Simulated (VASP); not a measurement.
# SiH6CO in VASP: single point with PBE+D3(BJ)

Aim: the single point of SiH6CO with PBE+D3(BJ).

All numbers are computed with VASP 6.6.1; they aren't measurements. Logs are shortened: lines on timing, memory, paths and dates and some standing lists are left out, and cuts for length are marked.

## (1) The cell of the first run

The cell holds a disordered packing, 27 atoms: a = 8.419 Å, b = 8.419 Å, c = 8.419 Å, α = 90.00°, β = 90.00°, γ = 90.00°.

## (2) Single point, PBE+D3(BJ)

Contents of INCAR:

```
SYSTEM = SiH6CO
PREC = Accurate
ENCUT = 1000
EDIFF = 1E-6
ISMEAR = -1
SIGMA = 0.02
LREAL = Auto
LASPH = .True.
NELM = 120
ALGO = Normal
ISIF = 2
LWAVE = .False.
LCHARG = .True.
GGA = PE
IVDW = 12
LELF = .True.
LVHAR = .True.
NBANDS = 49
GGA_COMPAT = .False.
```

Contents of KPOINTS:

```
regular mesh
0
Gamma
  1 1 1
  0 0 0
```

Contents of POSCAR:

```
SiH6CO
1.0
    8.4188350000      0.0000000000      0.0000000000
    0.0000000000      8.4188350000      0.0000000000
    0.0000000000      0.0000000000      8.4188350000
O C H Si
3 3 18 3
Direct
    0.3338229102      0.5346701770      0.1334388903
    0.7153127481      0.1619939101      0.8060497682
    0.6938370927      0.6271057694      0.9290834183
    0.3440618565      0.6690830738      0.0769821478
    0.8123926885      0.1350661938      0.7062259802
    0.7340683123      0.5147505563      0.8522438081
    0.2510204797      0.7571118807      0.1076514743
    0.4459999513      0.6971629685      0.0113554904
    0.8509253359      0.2233325632      0.6133508971
    0.8690513592      0.0157147634      0.6977925093
    0.8404013144      0.4352977579      0.8718070849
    0.6639636007      0.4611564427      0.7491179005
    0.2825569096      0.2684219372      0.5520478784
    0.1291152517      0.0192306893      0.6000949062
    0.3392987272      0.0376417877      0.3999722052
    0.4059825380      0.0381763035      0.6924829861
    0.9335495945      0.5668005134      0.2034842113
    0.8375743200      0.7564348274      0.3809672003
    0.7950387435      0.4736522334      0.4310335100
    1.0611206895      0.5741887090      0.4679863663
    1.0582580606     -0.0377130565      0.2427295463
    1.0547658910      0.1346860937      0.0075307332
    0.9136418519     -0.1140181510      0.0081365177
    0.8398786768      0.1140894197      0.1886484294
    0.2876169921      0.0896442322      0.5591272427
    0.9082848161      0.5960563427      0.3670460343
    0.9664282528      0.0179716077      0.1032565670
```

Potentials or basis: VASP PAW PBE potentials, release 64 (O_h, C_h, H_h, Si).

Started as:

```
cat potpaw_PBE.64/O_h/POTCAR potpaw_PBE.64/C_h/POTCAR potpaw_PBE.64/H_h/POTCAR potpaw_PBE.64/Si/POTCAR > POTCAR
mpirun -np 1 vasp_gam > vasp.out
```

OUTCAR:

```text
SYSTEM = SiH6CO
   PREC = Accurate
   ENCUT = 1000
   EDIFF = 1E-6
   ISMEAR = -1
   LREAL = Auto
   LASPH = .True.
   NELM = 120
   ISIF = 2
   GGA = PE
   IVDW = 12
 IVDW          = 12

 ion  position               nearest neighbor table
   1  0.334  0.535  0.133-   4 1.23
   2  0.715  0.162  0.806-   5 1.19
   3  0.694  0.627  0.929-   6 1.19
   4  0.344  0.669  0.077-   8 1.05   7 1.11   1 1.23
   5  0.812  0.135  0.706-  10 1.11   9 1.13   2 1.19
   6  0.734  0.515  0.852-  11 1.13  12 1.14   3 1.19
   7  0.251  0.757  0.108-   4 1.11
   8  0.446  0.697  0.011-   4 1.05
   9  0.851  0.223  0.613-   5 1.13
  10  0.869  0.016  0.698-   5 1.11
  11  0.840  0.435  0.872-   6 1.13
  12  0.664  0.461  0.749-   6 1.14
[... 10 lines left out ...]
  23  0.914  0.886  0.008-  27 1.44
  24  0.840  0.114  0.189-  27 1.52
  25  0.288  0.090  0.559-  15 1.48  14 1.50  13 1.51  16 1.56
  26  0.908  0.596  0.367-  17 1.41  18 1.48  19 1.50  20 1.55
  27  0.966  0.018  0.103-  23 1.44  22 1.47  21 1.48  24 1.52

  LATTYP: Found a simple cubic cell.
 ALAT       =     8.4188350000

  Lattice vectors:

 A1 = (   8.4188350000,   0.0000000000,   0.0000000000)
 A2 = (   0.0000000000,   8.4188350000,   0.0000000000)
 A3 = (   0.0000000000,   0.0000000000,   8.4188350000)

Analysis of symmetry for initial positions (statically):
=====================================================================
 Subroutine PRICEL returns:
 Original cell was already a primitive cell.

 Routine SETGRP: Setting up the symmetry group for a
 simple cubic supercell.

 Subroutine GETGRP returns: Found  1 space group operations
 (whereof  1 operations were pure point group operations)
 out of a pool of 48 trial point group operations.

The static configuration has the point symmetry C_1 .

Analysis of symmetry for dynamics (positions and initial velocities):
=====================================================================
 Subroutine PRICEL returns:
 Original cell was already a primitive cell.

 Routine SETGRP: Setting up the symmetry group for a
 simple cubic supercell.

 Subroutine GETGRP returns: Found  1 space group operations
 (whereof  1 operations were pure point group operations)
 out of a pool of 48 trial point group operations.

The dynamic configuration has the point symmetry C_1 .

 Subroutine INISYM returns: Found  1 space group operations
 (whereof  1 operations are pure point group operations),
 and found     1 'primitive' translations

----------------------------------------------------------------------------------------

                                     Primitive cell

  volume of cell :     596.6999

  direct lattice vectors                    reciprocal lattice vectors
     8.418835000  0.000000000  0.000000000     0.118781280  0.000000000  0.000000000
     0.000000000  8.418835000  0.000000000     0.000000000  0.118781280  0.000000000
     0.000000000  0.000000000  8.418835000     0.000000000  0.000000000  0.118781280

  length of vectors
     8.418835000  8.418835000  8.418835000     0.118781280  0.118781280  0.118781280

  position of ions in fractional coordinates (direct lattice)
     0.333822910  0.534670177  0.133438890
     0.715312748  0.161993910  0.806049768
     0.693837093  0.627105769  0.929083418
     0.344061856  0.669083074  0.076982148
     0.812392688  0.135066194  0.706225980
     0.734068312  0.514750556  0.852243808
[... 19 lines left out ...]
     0.908284816  0.596056343  0.367046034
     0.966428253  0.017971608  0.103256567

  ion indices of the primitive-cell ions
   primitive index   ion index
                 1           1
                 2           2
                 3           3
                 4           4
                 5           5
                 6           6
[... 19 lines left out ...]
                26          26
                27          27

----------------------------------------------------------------------------------------

 KPOINTS: regular mesh

Automatic generation of k-mesh.
 Grid dimensions read from file:
 generate k-points for:    1    1    1

 Generating k-lattice:

  Cartesian coordinates                     Fractional coordinates (reciprocal lattice)
     0.118781280  0.000000000  0.000000000     1.000000000  0.000000000  0.000000000
     0.000000000  0.118781280  0.000000000     0.000000000  1.000000000  0.000000000
     0.000000000  0.000000000  0.118781280     0.000000000  0.000000000  1.000000000

  Length of vectors
     0.118781280  0.118781280  0.118781280

  Shift w.r.t. Gamma in fractional coordinates (k-lattice)
     0.000000000  0.000000000  0.000000000

 Subroutine IBZKPT returns following result:
 ===========================================

 Found      1 irreducible k-points:

 Following reciprocal coordinates:
            Coordinates               Weight
  0.000000  0.000000  0.000000      1.000000
   k-points           NKPTS =      1   k-points in BZ     NKDIM =      1   number of bands    NBANDS=     49
   number of dos      NEDOS =    301   number of ions     NIONS =     27
   total plane-waves  NPLWV = 729000
   dimension x,y,z NGX =    90 NGY =   90 NGZ =   90
   dimension x,y,z NGXF=   180 NGYF=  180 NGZF=  180
   ions per type =               3   3  18   3
   NGX,Y,Z   is equivalent  to a cutoff of  17.77, 17.77, 17.77 a.u.
   NGXF,Y,Z  is equivalent  to a cutoff of  35.54, 35.54, 35.54 a.u.
 SYSTEM =  SiH6CO
   PREC   = accura    normal or accurate (medium, high low for compatibility)
   ISTART =      0    job   : 0-new  1-cont  2-samecut
   ICHARG =      2    charge: 1-file 2-atom 10-const
   ISPIN  =      1    spin polarized calculation?
   LNONCOLLINEAR =      F non collinear calculations
   LSORBIT =      F    spin-orbit coupling
   LASPH  =      T    aspherical Exc in radial PAW
   ENCUT  = 1000.0 eV  73.50 Ry    8.57 a.u.  21.71 21.71 21.71*2*pi/ulx,y,z
   NELM   =    120;   NELMIN=  2; NELMDL= -5     # of ELM steps
   EDIFF  = 0.1E-05   stopping-criterion for ELM
   LREAL  =      T    real-space projection
   EDIFFG = 0.1E-04   stopping-criterion for IOM
   NSW    =      0    number of steps for IOM
   IBRION =     -1    ionic relax: 0-MD 1-quasi-New 2-CG
   NFREE  =      0    steps in history (QN), initial steepest desc. (CG)
   ISIF   =      2    stress and relaxation
   ISYM   =      2    0-nonsym 1-usesym 2-fastsym
   POTIM  = 0.5000    time-step for ionic-motion
   TEBEG  =    0.0;   TEEND  =   0.0 temperature during run
   PSTRESS=    0.0 pullay stress
   NELECT =      60.0000    total number of electrons
   NUPDOWN=      -1.0000    fix difference up-down
   EMIN   =  10.00;   EMAX   =-10.00  energy-range for DOS
   EFERMI =   0.00;   METHOD = LEGACY
   ISMEAR =    -1;   SIGMA  =   0.02  broadening in eV -4-tet -1-fermi 0-gaus
   EFERMI_NEDOS =   21; number of points for ismear=-14 and -15
   IALGO  =     38    algorithm
   IMIX   =      4    mixing-type and parameters
     AMIX     =   0.40;   BMIX     =  1.00
     AMIX_MAG =   1.60;   BMIX_MAG =  1.00
  volume/ion in A,a.u.               =      22.10       149.14
  Fermi-wavevector in a.u.,A,eV,Ry     =   0.761272  1.438596  7.885055  0.579535
  Thomas-Fermi vector in A             =   1.860475
   LORBIT       =      0    0 simple, 1 ext, 2 COOP (PROOUT), +10 PAW based schemes
   GGA     = PE    functional components
   LHFCALC =     F    Hartree Fock is set to
   AEXX    =    0.0000 exact exchange contribution
   IVDW    =    12    specifies the selected vdW correction
   LEPSILON=     F    determine dielectric tensor
   LRPA    =     F    only Hartree local field effects (RPA)
 non-spin polarized calculation
  energy-cutoff  :     1000.00
  volume of cell :      596.70
 maximum number of plane-waves:     21466
 NGX is ok and might be reduce to    90
   NGX = 43   NGY = 43   NGZ = 43

 number of electron      59.9999996 magnetization

 Free energy of the ion-electron system (eV)
  ---------------------------------------------------
  ext. energy  EPLUGINS =         0.00000000
  ---------------------------------------------------
  free energy    TOTEN  =      -123.28580955 eV

  energy without entropy =     -123.28580955  energy(sigma->0) =     -123.28580955

 E-fermi :  -3.0603     XC(G=0):  -4.8630

 val. band max:       -3.5679085595   @ k =   0.0000   0.0000   0.0000
 cond. band min:      -0.6143183327   @ k =   0.0000   0.0000   0.0000
 fundamental gap:      2.9535902268
 Fermi energy:        -3.0602905271

 k-point     1 :       0.0000    0.0000    0.0000
  band No.  band energies     occupation
      1     -24.9297      2.00000
      2     -24.6272      2.00000
      3     -23.7561      2.00000
      4     -13.5791      2.00000
      5     -13.3477      2.00000
      6     -13.1929      2.00000
[... 34 lines left out ...]
     41       2.3711      0.00000
     42       2.6391      0.00000
 [bands above 42 left out]

------------------------ aborting loop because EDIFF is reached ----------------------------------------

 Edisp (eV)   -0.77936

 E8    (eV) :    -0.2031

  FORCE on cell =-STRESS in cart. coord.  units (eV):
  Direction    XX          YY          ZZ          XY          YZ          ZX
  --------------------------------------------------------------------------------------
  -------------------------------------------------------------------------------------
  Total       1.09142    -0.54136     1.11943     0.50097     1.90083    -2.96495
  in kB       2.93052    -1.45359     3.00574     1.34514     5.10384    -7.96109
  external pressure =        1.49 kB  Pullay stress =        0.00 kB

 VOLUME and BASIS-vectors are now :
 -----------------------------------------------------------------------------
  energy-cutoff  :     1000.00
  volume of cell :      596.70
      direct lattice vectors                 reciprocal lattice vectors
     8.418835000  0.000000000  0.000000000     0.118781280  0.000000000  0.000000000
     0.000000000  8.418835000  0.000000000     0.000000000  0.118781280  0.000000000
     0.000000000  0.000000000  8.418835000     0.000000000  0.000000000  0.118781280

 POSITION                                       TOTAL-FORCE (eV/Angst)
 -----------------------------------------------------------------------------------
      2.81040      4.50130      1.12340        -0.128850      0.723948     -0.408848
      6.02210      1.36380      6.78600        -0.834510      0.462405      0.881339
      5.84130      5.27950      7.82180         0.037493      0.726829      0.480678
      2.89660      5.63290      0.64810        -1.400061     -1.961728      2.079626
      6.83940      1.13710      5.94560         0.784855     -0.508233     -1.059818
      6.18000      4.33360      7.17490        -0.048813     -2.052690     -1.370543
[... 19 lines left out ...]
      7.64670      5.01810      3.09010         0.328697     -0.368068      1.825414
      8.13620      0.15130      0.86930        -0.307462      1.152736      1.226783
 -----------------------------------------------------------------------------------
    total drift:                               -0.011455      0.003694     -0.003055

  FREE ENERGIE OF THE ION-ELECTRON SYSTEM (eV)
  ---------------------------------------------------
  free  energy   TOTEN  =      -124.0651706652 eV

  energy  without entropy=     -124.0651706652  energy(sigma->0) =     -124.06517067
```

Wall time 2.4 min (1 thread of AMD EPYC 7R13 (Zen 3), shared host); peak memory 1.2 GiB.

What came out:

```yaml
Free_energy: -124.0652 eV
Pressure: 0.1 GPa
Largest_force: 3.183 eV/Å
Dispersion_energy_per_atom: -0.029 eV
```

Forces in eV/Å, atoms in the order of the input:
```
O   -0.129  0.724 -0.409
O   -0.835  0.462  0.881
O    0.037  0.727  0.481
C   -1.400 -1.962  2.080
C    0.785 -0.508 -1.060
C   -0.049 -2.053 -1.371
H   -0.033  0.336 -0.288
H    1.506  0.913 -1.352
H   -0.078 -0.011  0.228
H    0.133 -0.036 -0.083
H    0.074  0.692  0.491
H   -0.019  0.710  0.398
H   -0.143 -0.249  0.139
H    0.071  0.114 -0.107
H    0.096 -0.266 -0.166
H   -0.614  0.253 -0.820
H    0.379 -0.316 -1.421
H   -0.019  0.196  0.215
H   -0.015  0.157 -0.064
H   -0.672  0.315 -0.565
H    0.429 -0.219 -0.062
H    0.342  0.090 -0.231
H   -0.408 -0.658 -0.468
H   -0.050 -0.337 -0.448
Si   0.591  0.141  0.950
Si   0.329 -0.368  1.825
Si  -0.307  1.153  1.227
```

Stress tensor (GPa, compression positive):
```
 0.29  0.13 -0.80
 0.13 -0.15  0.51
-0.80  0.51  0.30
```

Levels at points of the mesh, in eV from the Fermi level:
```csv
k point,band 28,band 29,band 30,band 31,band 32,band 33
"(0.00, 0.00, 0.00)",-1.22,-0.93,-0.51,2.45,2.81,2.87
```

Caveat: the k points lie up to 0.75 Å⁻¹ apart.
